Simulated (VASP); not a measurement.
# Ir18F in VASP: single point with LDA

Aim: the single point of Ir18F with LDA.

Program: VASP 6.6.1. These are calculated values, not measurements. Logs are shortened: lines on timing, memory, paths and dates and some standing lists are left out, and cuts for length are marked.

## Step 1: The cell of the first run

The cell holds a slab with vacuum, 19 atoms: a = 5.431 Å, b = 8.146 Å, c = 16.434 Å, α = 90.00°, β = 90.00°, γ = 60.00°.

## Step 2: Single point, LDA

INCAR

```
SYSTEM = Ir18F
ALGO = Normal
EDIFF = 1E-7
ENCUT = 520
ISIF = 2
ISMEAR = -1
LASPH = .True.
LCHARG = .True.
LELF = .True.
LREAL = Auto
LVHAR = .True.
LWAVE = .False.
NBANDS = 100
NELM = 60
PREC = Accurate
SIGMA = 0.15
```

KPOINTS

```
k-points
0
Gamma
  2 2 1
  0 0 0
```

POSCAR

```
Ir18F
1.0
    5.4305800000      0.0000000000      0.0000000000
    4.0729350000      7.0545300000      0.0000000000
    0.0000000000      0.0000000000     16.4340500000
Ir F
18 1
Direct
    0.1666622785      0.1111059135      0.0608492733
    0.6666641199      0.1111059135      0.0608492733
    0.1666734694      0.4444378293      0.0608492733
    0.6666753109      0.4444378293      0.0608492733
    0.1666556147      0.7777839204      0.0608492733
    0.6666574561      0.7777839204      0.0608492733
   -0.1338362947      0.2019695146      0.1908598307
    0.3369087232      0.2213613097      0.1891621359
   -0.1634781653      0.5463581557      0.1918029944
    0.3378153421      0.5555862687      0.1852799523
   -0.1423204880      0.8722905707      0.2027132691
    0.3592513584      0.8853460117      0.1958251314
   -0.0036698763      0.0174639558      0.3311234906
    0.4921729810      0.0037848021      0.3269431455
   -0.0041874053      0.3323254703      0.3212902480
    0.5163657946      0.3150883191      0.3154487178
    0.0391885505      0.6325864374      0.3183938226
    0.5364885779      0.6527862239      0.3221482227
    0.4785978849     -0.0008505173      0.4465423922
```

Potentials or basis: VASP PAW LDA potentials, release 64 (Ir, F).

Launch:

```sh
cat potpaw_LDA.64/Ir/POTCAR potpaw_LDA.64/F/POTCAR > POTCAR
mpirun -np 1 vasp_std > vasp.out
```

OUTCAR:

```text
SYSTEM = Ir18F
   EDIFF = 1E-7
   ENCUT = 520
   ISIF = 2
   ISMEAR = -1
   LASPH = .True.
   LREAL = Auto
   NELM = 60
   PREC = Accurate

 ion  position               nearest neighbor table
   1  0.167  0.111  0.061-   7 2.56   8 2.63   5 2.72   6 2.72   4 2.72   2 2.72   2 2.72   3 2.72
                            12 2.73
   2  0.667  0.111  0.061-   8 2.62   7 2.66   6 2.72   5 2.72   3 2.72   1 2.72   1 2.72   4 2.72
                            11 2.88
   3  0.167  0.444  0.061-  10 2.59   8 2.63   9 2.65   2 2.72   4 2.72   4 2.72   1 2.72   5 2.72
                             6 2.72
   4  0.667  0.444  0.061-  10 2.56   9 2.63   1 2.72   3 2.72   3 2.72   2 2.72   6 2.72   5 2.72
                             7 2.74
   5  0.167  0.778  0.061-  10 2.58   1 2.72   2 2.72   6 2.72   6 2.72   3 2.72   4 2.72  11 2.75
                            12 2.77
   6  0.667  0.778  0.061-  12 2.65   9 2.70   2 2.72   1 2.72   5 2.72   5 2.72   4 2.72   3 2.72
                            11 2.81
   7  0.866  0.202  0.191-   1 2.56  16 2.63  12 2.63   8 2.64  15 2.64  13 2.65   2 2.66  11 2.72
                             9 2.73   4 2.74   8 2.80  10 2.88
   8  0.337  0.221  0.189-  16 2.57   2 2.62   3 2.63   1 2.63   7 2.64  12 2.68   9 2.68  15 2.70
                            10 2.73  14 2.74   7 2.80  11 2.84
   9  0.837  0.546  0.192-  18 2.57  17 2.61  15 2.61   4 2.63   3 2.65  10 2.67  12 2.68   8 2.68
[... 4 lines left out ...]
                            12 2.78   6 2.81   8 2.84   2 2.88
  12  0.359  0.885  0.196-  14 2.61   7 2.63  18 2.65   6 2.65  11 2.66   8 2.68   9 2.68   1 2.73
                            10 2.75   5 2.77  11 2.78  13 2.80
  13  0.996  0.017  0.331-  16 2.53  15 2.57  14 2.64   7 2.65  11 2.70  14 2.80  12 2.80  18 2.96
                            17 3.03
  14  0.492  0.004  0.327-  19 1.97  12 2.61  16 2.61  13 2.64  11 2.67  15 2.69   8 2.74  18 2.75
                            13 2.80  17 3.00
  15  0.996  0.332  0.321-  18 2.55  13 2.57  17 2.57   9 2.61   7 2.64  16 2.68  14 2.69   8 2.70
                            16 2.76
  16  0.516  0.315  0.315-  13 2.53   8 2.57  17 2.59  14 2.61   7 2.63  15 2.68  10 2.73  15 2.76
                            18 2.81
  17  0.039  0.633  0.318-  11 2.54  15 2.57  16 2.59  10 2.61   9 2.61  18 2.65  18 2.79  14 3.00
                            13 3.03
  18  0.536  0.653  0.322-  15 2.55   9 2.57  12 2.65  17 2.65  14 2.75  10 2.78  17 2.79  16 2.81
                            13 2.96
  19  0.479  0.999  0.447-  14 1.97

  LATTYP: Found a simple monoclinic cell.
 ALAT       =     5.4305800000
 B/A-ratio  =     3.0262053040
 C/A-ratio  =     1.3228755912
 COS(beta)  =    -0.1889822457

  Lattice vectors:

 A1 = (   5.4305800000,   0.0000000000,   0.0000000000)
 A2 = (   0.0000000000,   0.0000000000, -16.4340500000)
 A3 = (  -1.3576450000,   7.0545300000,   0.0000000000)

Analysis of symmetry for initial positions (statically):
=====================================================================
 Subroutine PRICEL returns:
[... 149 lines left out ...]
   EMIN   =  10.00;   EMAX   =-10.00  energy-range for DOS
   EFERMI =   0.00;   METHOD = LEGACY
   ISMEAR =    -1;   SIGMA  =   0.15  broadening in eV -4-tet -1-fermi 0-gaus
   EFERMI_NEDOS =   21; number of points for ismear=-14 and -15
   IALGO  =     38    algorithm
   IMIX   =      4    mixing-type and parameters
     AMIX     =   0.40;   BMIX     =  1.00
     AMIX_MAG =   1.60;   BMIX_MAG =  1.00
  volume/ion in A,a.u.               =      33.14       223.62
  Fermi-wavevector in a.u.,A,eV,Ry     =   1.056049  1.995643 15.173756  1.115240
  Thomas-Fermi vector in A             =   2.191270
   LORBIT       =      0    0 simple, 1 ext, 2 COOP (PROOUT), +10 PAW based schemes
   GGA     = CA    functional components
   LHFCALC =     F    Hartree Fock is set to
   AEXX    =    0.0000 exact exchange contribution
   IVDW    =     0    specifies the selected vdW correction
   LEPSILON=     F    determine dielectric tensor
   LRPA    =     F    only Hartree local field effects (RPA)
 non-spin polarized calculation
  energy-cutoff  :      520.00
  volume of cell :      629.59
 maximum number of plane-waves:     16988
   NGX = 21   NGY = 31   NGZ = 61

 number of electron     169.0000003 magnetization

 Free energy of the ion-electron system (eV)
  ---------------------------------------------------
  ext. energy  EPLUGINS =         0.00000000
  ---------------------------------------------------
  free energy    TOTEN  =      -178.20673948 eV

  energy without entropy =     -176.70564220  energy(sigma->0) =     -177.45619084

 E-fermi :   0.5819     XC(G=0):  -7.0164

 val. band max:        0.5594718855   @ k =   0.0000   0.0000   0.0000
 cond. band min:       0.5848714379   @ k =   0.5000  -0.0000   0.0000
 fundamental gap:      0.0253995524
 Fermi energy:         0.5818586895

 k-point     1 :       0.0000    0.0000    0.0000
  band No.  band energies     occupation
      1     -21.3407      2.00000
      2      -9.7153      2.00000
      3      -7.6355      2.00000
      4      -7.3243      2.00000
      5      -7.2490      2.00000
      6      -7.0594      2.00000
[... 385 lines left out ...]
     95       1.4903      0.00468
     96       1.5527      0.00309
 [bands above 96 left out]

------------------------ aborting loop because EDIFF is reached ----------------------------------------

  FORCE on cell =-STRESS in cart. coord.  units (eV):
  Direction    XX          YY          ZZ          XY          YZ          ZX
  --------------------------------------------------------------------------------------
  -------------------------------------------------------------------------------------
  Total      -35.0004891    -16.3687366      1.1314344      0.9991706      1.9758098     -1.4553833
  in kB      -89.0688390    -41.6549712      2.8792611      2.5426779      5.0280180     -3.7036426
  external PRESSURE =     -42.6148497 kB  Pullay stress =       0.0000000 kB

 VOLUME and BASIS-vectors are now :
 -----------------------------------------------------------------------------
  energy-cutoff  :      520.00
  volume of cell :      629.59
      direct lattice vectors                 reciprocal lattice vectors
     5.430580000  0.000000000  0.000000000     0.184142394 -0.106314666  0.000000000
     4.072935000  7.054530000  0.000000000     0.000000000  0.141752888  0.000000000
     0.000000000  0.000000000 16.434050000     0.000000000  0.000000000  0.060849273

 POSITION                                       TOTAL-FORCE (eV/Angst)
 -----------------------------------------------------------------------------------
      1.35760      0.78380      1.00000         0.259238     -0.324584     -0.487294
      4.07290      0.78380      1.00000         0.259476     -0.485875      0.125274
      2.71530      3.13530      1.00000        -0.132157     -0.219424     -0.470243
      5.43060      3.13530      1.00000         0.200977     -0.616925     -0.145128
      4.07290      5.48690      1.00000         0.125467      0.511874      0.047654
      6.78820      5.48690      1.00000         0.318106      0.122749      0.692580
[... 11 lines left out ...]
      5.57220      4.60510      5.29420        -1.352456      0.194345     -0.152053
      6.66854      7.04853      7.33850         0.123202      0.022053     -0.621949
 -----------------------------------------------------------------------------------
    total drift:                                0.005387     -0.005345      0.000478

  FREE ENERGIE OF THE ION-ELECTRON SYSTEM (eV)
  ---------------------------------------------------
  free  energy   TOTEN  =      -178.2067394795 eV

  energy  without entropy=     -176.7056422027  energy(sigma->0) =     -177.45619084
```

OSZICAR:

```text
N       E                     dE             d eps       ncg     rms          rms(c)
DAV:   1     0.182714425861E+04    0.18271E+04   -0.69652E+04   800   0.150E+03
DAV:   2     0.397753683171E+02   -0.17874E+04   -0.16991E+04   800   0.474E+02
DAV:   3    -0.172595057967E+03   -0.21237E+03   -0.19981E+03  1208   0.145E+02
DAV:   4    -0.189429381483E+03   -0.16834E+02   -0.15854E+02  1120   0.399E+01
[... 39 lines left out ...]
DAV:  44    -0.178206739032E+03   -0.13166E-06   -0.13120E-06   448   0.591E-05    0.266E-05
DAV:  45    -0.178206739155E+03   -0.12295E-06   -0.12296E-06   448   0.410E-05    0.267E-05
DAV:  46    -0.178206739271E+03   -0.11568E-06   -0.11556E-06   448   0.348E-05    0.327E-05
DAV:  47    -0.178206739381E+03   -0.10972E-06   -0.10938E-06   448   0.385E-05    0.775E-05
DAV:  48    -0.178206739480E+03   -0.98977E-07   -0.99267E-07   448   0.233E-05
   1 F= -.17820674E+03 E0= -.17745619E+03  d E =-.150110E+01
```

stdout:

```text
POSCAR found type information on POSCAR IrF
 POSCAR found :  2 types and      19 ions
 scaLAPACK will be used
 LDA part: xc-table for (Slater(with rela. corr.)+CA(PZ))
 , standard interpolation
 POSCAR, INCAR and KPOINTS ok, starting setup
 FFT: planning ... GRIDC
 FFT: planning ... GRID_SOFT
 FFT: planning ... GRID
 WAVECAR not read
 entering main loop
```

Wall time 18 min (1 thread of AMD EPYC 7R13 (Zen 3), shared host); peak memory 0.55 GiB.

Results:

- Free energy: -178.2067 eV
- Largest force: 2.263 eV/Å
- Band gap on the k mesh: zero (an odd number of electrons rules out a gap without spin polarisation)

Forces in eV/Å, atoms in the order of the input:
```
Ir   0.259 -0.325 -0.487
Ir   0.259 -0.486  0.125
Ir  -0.132 -0.219 -0.470
Ir   0.201 -0.617 -0.145
Ir   0.125  0.512  0.048
Ir   0.318  0.123  0.693
Ir  -1.536  0.968 -0.339
Ir   0.483 -1.245  0.326
Ir   0.747  0.502 -1.136
Ir   0.167 -0.559  1.383
Ir  -0.031  1.785 -1.391
Ir  -1.174 -0.399  0.070
Ir  -0.213 -1.871 -1.155
Ir   0.501 -0.442  0.684
Ir   0.511 -0.638  0.183
Ir   0.393  1.691  1.138
Ir   0.351  1.004  1.248
Ir  -1.352  0.194 -0.152
F    0.123  0.022 -0.622
```

Levels at points of the mesh, in eV from the Fermi level:
| k point | band 83 | band 84 | band 85 | band 86 | band 87 | band 88 |
| --- | --- | --- | --- | --- | --- | --- |
| (0.00, 0.00, 0.00) | -0.02 | 0.16 | 0.20 | 0.23 | 0.30 | 0.45 |
| (0.50, 0.00, 0.00) | -0.45 | -0.33 | -0.27 | -0.11 | -0.05 | 0.00 |
| (0.00, 0.50, 0.00) | 0.41 | 0.44 | 0.52 | 0.57 | 0.61 | 0.74 |
| (0.50, 0.50, 0.00) | -0.37 | -0.33 | -0.27 | -0.18 | -0.04 | 0.03 |

Caveat: the k points lie up to 0.59 Å⁻¹ apart, too coarse for converged energies and pressures of a metal; there is no dipole correction, which matters where the two faces differ; spin-orbit coupling is left out, which moves the levels of the heavy elements; an odd number of electrons without spin polarisation forces a metal; a magnetic or distorted state may lie lower.

The gap in the log of VASP goes by the Fermi energy; the results here count the filled bands.